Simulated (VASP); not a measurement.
VASP runs on CuAu (L1_0) share one base input (PBE GGA, plane waves, VASP's PBE PAW potentials (set 64)) and change the settings named in each case.

### KPOINTS
```
Automatic mesh
0
Gamma
11 11 8
0 0 0
```

### INCAR
```
ALGO = Normal
EDIFF = 1E-7
ENCUT = 550
GGA = PE
ISIF = 2
ISMEAR = 1
LASPH = T
LCHARG = F
LMAXMIX = 6
LREAL = F
LWAVE = F
NELM = 100
PREC = Accurate
SIGMA = 0.1
SYSTEM = CuAu
```

File POSCAR:
```
CuAu
1.0
  2.8000000000   0.0000000000   0.0000000000
  0.0000000000   2.8000000000   0.0000000000
  0.0000000000   0.0000000000   3.6700000000
Cu Au
1 1
Cartesian
  0.0000000000   0.0000000000   0.0000000000
  1.4000000000   1.4000000000   1.8350000000
```

POTCAR, in this order: Cu Au (PBE.64 set). Program: vasp_std.

```
change                     P (GPa)  electronic steps
-------------------------  -------  ----------------
base run                      6.61                14
NBANDS = 12, NEDOS = 601      6.62                14
NBANDS = 13, NEDOS = 601      6.62                14
NBANDS = 15, NEDOS = 601      6.61                14
NBANDS = 19, NEDOS = 601      6.61                14
NBANDS = 27, NEDOS = 601      6.61                14
NBANDS = 43, NEDOS = 601      6.61                14
NBANDS = 75, NEDOS = 601      6.60                14
NBANDS = 139, NEDOS = 601     6.60                14
```

The compound is CuAu in the L1_0 structure. The cell was not relaxed at this level.
